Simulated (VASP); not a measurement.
# ZnHg2 (P-1) in VASP: a series of runs

Aim: see how the results for ZnHg2 move with the level of theory and the settings. Levels: RPBE, PBEsol+rVV10. Tasks: relaxation of the atoms, electron localisation function.

All numbers are computed with VASP 6.6.1; they aren't measurements. Logs are shortened: lines on timing, memory, paths and dates and some standing lists are left out, and cuts for length are marked.

## Step 1: The crystal as given

The typed cell holds 3 atoms: a = 3.645 Å, b = 3.646 Å, c = 5.875 Å, α = 83.27°, β = 84.05°, γ = 60.22°.

The cell was built by a generator and needn't be a form met in nature.

## Step 2: Relaxation of the atoms, RPBE

Input file INCAR:

```
PREC = Accurate
ENCUT = 520
EDIFF = 1E-6
ISMEAR = 1
SIGMA = 0.2
LREAL = F
LASPH = T
NELM = 100
ALGO = Fast
ISIF = 2
LWAVE = F
LCHARG = F
GGA = RP
IBRION = 2
NSW = 40
EDIFFG = -0.01
```

Input file KPOINTS:

```
Automatic mesh
0
Gamma
  8 8 5
```

Input file POSCAR:

```
ZnHg2
1.0
    3.6452419600      0.0000000000      0.0000000000
    1.8106875600      3.1640344600      0.0000000000
    0.6091820000      0.4451605700      5.8260216200
Zn Hg
1 2
Direct
    0.5000000000      0.5000000000      0.0000000000
    0.8118454200      0.8000375000      0.2330702200
    0.1881545800      0.1999625000      0.7669297800
```

Potentials or basis: VASP PAW PBE potentials, release 64 (Zn, Hg).

The run is started by

```bash
$ cat potpaw_PBE.64/Zn/POTCAR potpaw_PBE.64/Hg/POTCAR > POTCAR
$ mpirun -np 1 vasp_std > vasp.out
```

OUTCAR:

```text
PREC = Accurate
   ENCUT = 520
   EDIFF = 1E-6
   ISMEAR = 1
   LREAL = F
   LASPH = T
   NELM = 100
   ISIF = 2
   GGA = RP
   IBRION = 2
   NSW = 40
   EDIFFG = -0.01

 ion  position               nearest neighbor table
   1  0.500  0.500  0.000-   2 2.50   3 2.50   3 2.51   2 2.51   2 2.51   3 2.51
   2  0.812  0.800  0.233-   1 2.50   1 2.51   1 2.51   3 3.43   3 3.44   3 3.44   3 3.58   3 3.66

   3  0.188  0.200  0.767-   1 2.50   1 2.51   1 2.51   2 3.43   2 3.44   2 3.44   2 3.58   2 3.66

  LATTYP: Found a triclinic cell.
 ALAT       =     3.6455045610
 B/A-ratio  =     2.4168050003
 C/A-ratio  =     4.4220186499
 COS(alpha) =     0.0009749616
 COS(beta)  =     0.6500702550
 COS(gamma) =     0.7493430274

  Lattice vectors:

 A1 = (  -1.8106875600,  -3.1640344600,   0.0000000000)
 A2 = (  -3.0121931200,  -5.8829083500,   5.8260216200)
 A3 = (  -8.4849810800,  -7.2183900600, -11.6520432400)

Analysis of symmetry for initial positions (statically):
=====================================================================
 Subroutine PRICEL returns:
 Original cell was already a primitive cell.

 Routine SETGRP: Setting up the symmetry group for a
 triclinic supercell.

 Subroutine GETGRP returns: Found  2 space group operations
 (whereof  2 operations were pure point group operations)
 out of a pool of  2 trial point group operations.

The static configuration has the point symmetry S_2 .

Analysis of symmetry for dynamics (positions and initial velocities):
=====================================================================
 Subroutine PRICEL returns:
 Original cell was already a primitive cell.

 Routine SETGRP: Setting up the symmetry group for a
 triclinic supercell.

 Subroutine GETGRP returns: Found  2 space group operations
 (whereof  2 operations were pure point group operations)
 out of a pool of  2 trial point group operations.

The dynamic configuration has the point symmetry S_2 .

 Subroutine INISYM returns: Found  2 space group operations
 (whereof  2 operations are pure point group operations),
 and found     1 'primitive' translations

----------------------------------------------------------------------------------------

                                     Primitive cell

  volume of cell :      67.1954

  direct lattice vectors                    reciprocal lattice vectors
     3.645241960  0.000000000  0.000000000     0.274330212 -0.156991433 -0.016689027
     1.810687560  3.164034460  0.000000000     0.000000000  0.316052184 -0.024149236
     0.609182000  0.445160570  5.826021620     0.000000000  0.000000000  0.171643716

  length of vectors
     3.645241960  3.645504561  5.874674336     0.316515243  0.316973451  0.171643716

  position of ions in fractional coordinates (direct lattice)
     0.500000000  0.500000000  0.000000000
     0.811845420  0.800037500  0.233070220
     0.188154580  0.199962500  0.766929780

  ion indices of the primitive-cell ions
   primitive index   ion index
                 1           1
                 2           2
                 3           3

----------------------------------------------------------------------------------------

 KPOINTS: Automatic mesh

Automatic generation of k-mesh.
 Grid dimensions read from file:
 generate k-points for:    8    8    5

 Generating k-lattice:

  Cartesian coordinates                     Fractional coordinates (reciprocal lattice)
     0.034291277 -0.019623929 -0.002086128     0.125000000  0.000000000  0.000000000
     0.000000000  0.039506523 -0.003018654     0.000000000  0.125000000  0.000000000
     0.000000000  0.000000000  0.034328743     0.000000000  0.000000000  0.200000000

  Length of vectors
     0.039564405  0.039621681  0.034328743

  Shift w.r.t. Gamma in fractional coordinates (k-lattice)
     0.000000000  0.000000000  0.000000000

 Subroutine IBZKPT returns following result:
 ===========================================

 Found    162 irreducible k-points:

 Following reciprocal coordinates:
            Coordinates               Weight
  0.000000  0.000000  0.000000      1.000000
  0.125000 -0.000000 -0.000000      2.000000
  0.250000 -0.000000 -0.000000      2.000000
  0.375000 -0.000000 -0.000000      2.000000
  0.500000 -0.000000 -0.000000      1.000000
  0.000000  0.125000  0.000000      2.000000
[... 16 lines left out ...]
  0.125000  0.375000  0.000000      2.000000
  0.250000  0.375000 -0.000000      2.000000
 [... further k-points ...]
   k-points           NKPTS =    162   k-points in BZ     NKDIM =    162   number of bands    NBANDS=     22
   number of dos      NEDOS =    301   number of ions     NIONS =      3
   total plane-waves  NPLWV =  37632
   dimension x,y,z NGX =    28 NGY =   28 NGZ =   48
   dimension x,y,z NGXF=    56 NGYF=   56 NGZF=   96
   ions per type =               1   2
   NGX,Y,Z   is equivalent  to a cutoff of  12.77, 12.77, 13.58 a.u.
   NGXF,Y,Z  is equivalent  to a cutoff of  25.54, 25.54, 27.17 a.u.
 SYSTEM =  unknown system
   PREC   = accura    normal or accurate (medium, high low for compatibility)
   ISTART =      0    job   : 0-new  1-cont  2-samecut
   ICHARG =      2    charge: 1-file 2-atom 10-const
   ISPIN  =      1    spin polarized calculation?
   LNONCOLLINEAR =      F non collinear calculations
   LSORBIT =      F    spin-orbit coupling
   LASPH  =      T    aspherical Exc in radial PAW
   ENCUT  =  520.0 eV  38.22 Ry    6.18 a.u.   6.78  6.78 10.92*2*pi/ulx,y,z
   NELM   =    100;   NELMIN=  2; NELMDL= -5     # of ELM steps
   EDIFF  = 0.1E-05   stopping-criterion for ELM
   LREAL  =      F    real-space projection
   EDIFFG = -.1E-01   stopping-criterion for IOM
   NSW    =     40    number of steps for IOM
   IBRION =      2    ionic relax: 0-MD 1-quasi-New 2-CG
   NFREE  =      1    steps in history (QN), initial steepest desc. (CG)
   ISIF   =      2    stress and relaxation
   ISYM   =      2    0-nonsym 1-usesym 2-fastsym
   POTIM  = 0.5000    time-step for ionic-motion
   TEBEG  =    0.0;   TEEND  =   0.0 temperature during run
   PSTRESS=    0.0 pullay stress
   NELECT =      36.0000    total number of electrons
   NUPDOWN=      -1.0000    fix difference up-down
   EMIN   =  10.00;   EMAX   =-10.00  energy-range for DOS
   EFERMI =   0.00;   METHOD = LEGACY
   ISMEAR =     1;   SIGMA  =   0.20  broadening in eV -4-tet -1-fermi 0-gaus
   EFERMI_NEDOS =   21; number of points for ismear=-14 and -15
   IALGO  =     68    algorithm
   IMIX   =      4    mixing-type and parameters
     AMIX     =   0.40;   BMIX     =  1.00
     AMIX_MAG =   1.60;   BMIX_MAG =  1.00
  volume/ion in A,a.u.               =      22.40       151.15
  Fermi-wavevector in a.u.,A,eV,Ry     =   1.329625  2.512627 24.053769  1.767902
  Thomas-Fermi vector in A             =   2.458773
   LORBIT       =      0    0 simple, 1 ext, 2 COOP (PROOUT), +10 PAW based schemes
   GGA     = RP    functional components
   LHFCALC =     F    Hartree Fock is set to
   AEXX    =    0.0000 exact exchange contribution
   IVDW    =     0    specifies the selected vdW correction
   LEPSILON=     F    determine dielectric tensor
   LRPA    =     F    only Hartree local field effects (RPA)
 conjugate gradient relaxation of ions
 non-spin polarized calculation
 RMM-DIIS sequential band-by-band and
 Methfessel and Paxton  Order N= 1 SIGMA  =   0.20
  energy-cutoff  :      520.00
  volume of cell :       67.20
 maximum number of plane-waves:      1824
   NGX = 13   NGY = 13   NGZ = 21

--------------------------------------- Ionic step        1  -------------------------------------------

 number of electron      35.9999989 magnetization

 Free energy of the ion-electron system (eV)
  ---------------------------------------------------
  ext. energy  EPLUGINS =         0.00000000
  ---------------------------------------------------
  free energy    TOTEN  =         1.37870340 eV

  energy without entropy =        1.38212839  energy(sigma->0) =        1.37984506

------------------------ aborting loop because EDIFF is reached ----------------------------------------

  FORCE on cell =-STRESS in cart. coord.  units (eV):
  Direction    XX          YY          ZZ          XY          YZ          ZX
  --------------------------------------------------------------------------------------
  -------------------------------------------------------------------------------------
  Total        7.9529991      7.7654515      6.0434803      0.0537460      0.2059415      0.1330690
  in kB      189.6277352    185.1559339    144.0980270      1.2814950      4.9103774      3.1728372
  external PRESSURE =     172.9605654 kB  Pullay stress =       0.0000000 kB
[... 92 lines left out ...]
  FREE ENERGIE OF THE ION-ELECTRON SYSTEM (eV)
  ---------------------------------------------------
  free  energy   TOTEN  =         0.1836780338 eV

  energy  without entropy=        0.1841291103  energy(sigma->0) =        0.18382839

[... ionic steps 4 to 20 ...]

--------------------------------------- Ionic step       21  -------------------------------------------

 number of electron      35.9999990 magnetization

------------------------ aborting loop because EDIFF is reached ----------------------------------------

  FORCE on cell =-STRESS in cart. coord.  units (eV):
  Direction    XX          YY          ZZ          XY          YZ          ZX
  --------------------------------------------------------------------------------------
  -------------------------------------------------------------------------------------
  Total        1.6598618      2.3245319      3.2283268     -0.5082486     -0.4396355     -0.5533180
  in kB       39.5769996     55.4250930     76.9747725    -12.1184504    -10.4824724    -13.1930661
  external PRESSURE =      57.3256217 kB  Pullay stress =       0.0000000 kB
[... 59 lines left out ...]
  energy  without entropy=        0.1426747171  energy(sigma->0) =        0.14336496

--------------------------------------- Ionic step       23  -------------------------------------------

 number of electron      35.9999990 magnetization

 Free energy of the ion-electron system (eV)
  ---------------------------------------------------
  ext. energy  EPLUGINS =         0.00000000
  ---------------------------------------------------
  free energy    TOTEN  =         0.14368983 eV

  energy without entropy =        0.14264514  energy(sigma->0) =        0.14334160

 E-fermi :   2.5670     XC(G=0): -10.4667

 val. band max:        2.5578142687   @ k =   0.3750   0.3750   0.4000
 cond. band min:       2.5697905360   @ k =   0.5000  -0.0000   0.2000
 fundamental gap:      0.0119762673
 Fermi energy:         2.5669587365

 k-point     1 :       0.0000    0.0000    0.0000
  band No.  band energies     occupation
      1      -6.5173      2.00000
      2      -5.6110      2.00000
      3      -5.3063      2.00000
      4      -5.2807      2.00000
      5      -5.0567      2.00000
      6      -4.8556      2.00000
[... 574 lines left out ...]
      6      -4.9080      2.00000
[... 14 lines left out ...]
     21       6.6903      0.00000
     22       9.0052      0.00000

 [... further k-points ...]

------------------------ aborting loop because EDIFF is reached ----------------------------------------

  FORCE on cell =-STRESS in cart. coord.  units (eV):
  Direction    XX          YY          ZZ          XY          YZ          ZX
  --------------------------------------------------------------------------------------
  -------------------------------------------------------------------------------------
  Total        1.6445986      2.3022084      3.2047920     -0.5067269     -0.4370549     -0.5515606
  in kB       39.2130695     54.8928213     76.4136192    -12.0821675    -10.4209411    -13.1511624
  external PRESSURE =      56.8398367 kB  Pullay stress =       0.0000000 kB
[... 18 lines left out ...]
  FREE ENERGIE OF THE ION-ELECTRON SYSTEM (eV)
  ---------------------------------------------------
  free  energy   TOTEN  =         0.1436898314 eV

  energy  without entropy=        0.1426451365  energy(sigma->0) =        0.14334160

 reached required accuracy - stopping structural energy minimisation
```

Run time: 18 min. Hardware: 1 thread of Intel Xeon 6975P-C (Granite Rapids), shared host; peak memory 0.38 GiB.

Results:

- Free energy: 0.1437 eV
- Energy gained by relaxing: 411.7 meV/atom
- Ionic steps: 23
- Pressure after relaxing: 5.7 GPa
- Largest force after relaxing: 0.005 eV/Å
- Band gap on the k mesh: none (metal or under the smearing width)

Forces in eV/Å, atoms in the order of the input:
```
Zn   0.000  0.000  0.000
Hg  -0.003 -0.001  0.004
Hg   0.003  0.001 -0.004
```

Stress tensor (GPa, compression positive):
```
 3.92 -1.21 -1.32
-1.21  5.49 -1.04
-1.32 -1.04  7.64
```

The path:
| step | energy change (eV) | largest force (eV/Å) | pressure (GPa) |
| --- | --- | --- | --- |
| 1 | 0.0000 | 2.7041 | 17.30 |
| 2 | -0.6090 | 1.9615 | 11.64 |
| 3 | -1.1950 | 0.5672 | 6.19 |
| 4 | -1.2175 | 0.2247 | 6.02 |
| 5 | -1.2211 | 0.1475 | 5.91 |
| 6 | -1.2206 | 0.1758 | 5.97 |
| 7 | -1.2241 | 0.1195 | 5.87 |
| 8 | -1.2266 | 0.1189 | 5.84 |
| 9 | -1.2291 | 0.0814 | 5.80 |
| 10 | -1.2306 | 0.0657 | 5.78 |
| 11 | -1.2317 | 0.0932 | 5.83 |
| 12 | -1.2336 | 0.0602 | 5.77 |
| 13 | -1.2345 | 0.0430 | 5.75 |
| 14 | -1.2340 | 0.0796 | 5.74 |
| 15 | -1.2347 | 0.0450 | 5.78 |
| 16 | -1.2346 | 0.0500 | 5.66 |
| 17 | -1.2347 | 0.0458 | 5.72 |
| 18 | -1.2347 | 0.0476 | 5.74 |
| 19 | -1.2350 | 0.0154 | 5.68 |
| 20 | -1.2350 | 0.0109 | 5.69 |
| 21 | -1.2350 | 0.0108 | 5.73 |
| 22 | -1.2350 | 0.0104 | 5.72 |
| 23 | -1.2350 | 0.0051 | 5.68 |

Final structure:
```
CELL_PARAMETERS angstrom
3.64524 0.00000 0.00000
1.81069 3.16403 0.00000
0.60918 0.44516 5.82602
ATOMIC_POSITIONS crystal
Zn 0.50000 0.50000 0.00000
Hg 0.81601 0.81541 0.30836
Hg 0.18399 0.18459 0.69164
```

Caveat: the PAW data sets were made with another functional, which shifts forces and pressure a little. Spin-orbit coupling is left out, which matters for the levels of Hg.

## Step 3: Electron localisation function, PBEsol+rVV10 (atoms moved at random, drawn with an rms of 0.05 Å)

Input file INCAR:

```
PREC     = Accurate       # precision mode
ENCUT    = 520            # plane-wave cutoff, eV
EDIFF    = 1E-6           # SCF threshold, eV
ISMEAR   = -1             # smearing method
SIGMA    = 0.05           # smearing width, eV
LREAL    = False          # projectors in reciprocal space
LASPH    = True           # aspherical terms in the spheres
NELM     = 80             # most SCF steps
ALGO     = Fast           # electronic algorithm
ISIF     = 2              # what is computed and relaxed
LWAVE    = False          # write WAVECAR
LCHARG   = True           # write CHGCAR
GGA      = PS             # functional
LUSE_VDW = True         
IVDW_NL  = 2            
BPARAM   = 20.0         
CPARAM   = 0.0093       
LELF     = True           # ELF
```

Input file KPOINTS:

```
regular mesh
0
Gamma
  8 8 5
```

Input file POSCAR:

```
ZnHg2
1.0
    3.6452419600      0.0000000000      0.0000000000
    1.8106875600      3.1640344600      0.0000000000
    0.6091820000      0.4451605700      5.8260216200
Zn Hg
1 2
Direct
    0.5066880000      0.4851730000      0.0039760000
    0.8178300000      0.7901610000      0.2321560000
    0.1999110000      0.1924560000      0.7599290000
```

Potentials or basis: VASP PAW PBE potentials, release 64 (Zn, Hg).

The run is started by

```bash
$ cat potpaw_PBE.64/Zn/POTCAR potpaw_PBE.64/Hg/POTCAR > POTCAR
$ mpirun -np 1 vasp_std > vasp.out
```

Wall time 2.1 min (1 thread of Intel Xeon 6975P-C (Granite Rapids), shared host); peak memory 0.51 GiB.

The run converged. Its results:

* Free energy: -1.0964 eV
* Pressure: 8.6 GPa
* Largest force: 2.296 eV/Å
* Band gap on the k mesh: none (metal or under the smearing width)

Forces on the atoms (eV/Å):
```
Zn   0.120  0.138 -0.352
Hg   0.004 -0.045  2.296
Hg  -0.124 -0.094 -1.944
```

Stress tensor (GPa, compression positive):
```
9.95 0.43 0.60
0.43 9.45 0.54
0.60 0.54 6.48
```

Levels at points of the mesh, in eV from the Fermi level:
| k point | band 15 | band 16 | band 17 | band 18 | band 19 | band 20 | band 21 | band 22 |
| --- | --- | --- | --- | --- | --- | --- | --- | --- |
| (0.00, 0.00, 0.00) | -6.10 | -6.01 | -3.79 | -2.19 | 6.82 | 7.06 | 7.80 | 8.41 |
| (0.50, 0.00, 0.00) | -5.98 | -4.69 | -4.02 | -0.01 | 0.10 | 2.02 | 2.91 | 3.87 |
| (0.00, 0.50, 0.00) | -5.98 | -4.68 | -4.02 | -0.10 | 0.02 | 2.25 | 2.89 | 3.87 |
| (0.50, 0.50, 0.00) | -5.95 | -4.63 | -3.91 | -0.43 | 0.04 | 1.80 | 2.59 | 4.72 |

Caveat: the PAW data sets were made with another functional, which shifts forces and pressure a little; pairwise dispersion overbinds metals, which lowers pressure and volume. The run has no spin-orbit coupling, so splittings on Hg are missing.
